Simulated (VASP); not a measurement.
Method: PBEsol GGA, VASP's PBE PAW potentials (set 64) (plane waves; VASP).

VASP input:

### KPOINTS
```
Automatic mesh
0
Gamma
7 7 7
0 0 0
```

### INCAR
```
SYSTEM = K2O
PREC = Accurate
ENCUT = 520
EDIFF = 1E-6
NELM = 100
ALGO = Normal
LREAL = .FALSE.
LASPH = .TRUE.
ISMEAR = 0
SIGMA = 0.05
GGA = PS
LWAVE = .FALSE.
LCHARG = .FALSE.
IBRION = 2
ISIF = 3
NSW = 60
EDIFFG = -0.01
```

File POSCAR:
```
K2O
1
    0.0000000000     3.2200000000     3.2200000000
    3.2200000000     0.0000000000     3.2200000000
    3.2200000000     3.2200000000     0.0000000000
K O
2 1
Direct
  0.2500000000   0.2500000000   0.2500000000
  0.7500000000   0.7500000000   0.7500000000
  0.0000000000   0.0000000000   0.0000000000
```

POTCAR, in this order: K_sv O (PBE.64 set). Program: vasp_std.

Energy and stress use the plane-wave basis of the starting cell.

What does the run give for the energy per atom (σ→0), volume per atom?

```json
{
  "energy per atom (σ→0)": "-3.554 eV/atom",
  "volume_per_atom": "21.34 Å^3/atom"
}
```

### OSZICAR
```
...
DAV:   3    -0.106635773837E+02    0.10168E-01   -0.46736E-02   936   0.164E+00    0.430E-01
DAV:   4    -0.106615630114E+02    0.20144E-02   -0.13348E-02  1112   0.824E-01    0.351E-01
DAV:   5    -0.106619564427E+02   -0.39343E-03   -0.99980E-04   864   0.302E-01    0.655E-02
DAV:   6    -0.106619795380E+02   -0.23095E-04   -0.73928E-04  1192   0.185E-01    0.329E-02
DAV:   7    -0.106619951500E+02   -0.15612E-04   -0.18015E-05   872   0.287E-02    0.140E-02
DAV:   8    -0.106620000033E+02   -0.48533E-05   -0.30761E-06   680   0.144E-02    0.688E-04
DAV:   9    -0.106620003584E+02   -0.35502E-06   -0.40649E-07   384   0.644E-03
   3 F= -.10662000E+02 E0= -.10662000E+02  d E =-.111558E-01
```

The compound is K2O in the antifluorite structure. This run relaxes it. Symmetry was kept, so distortions that lower it aren't found.
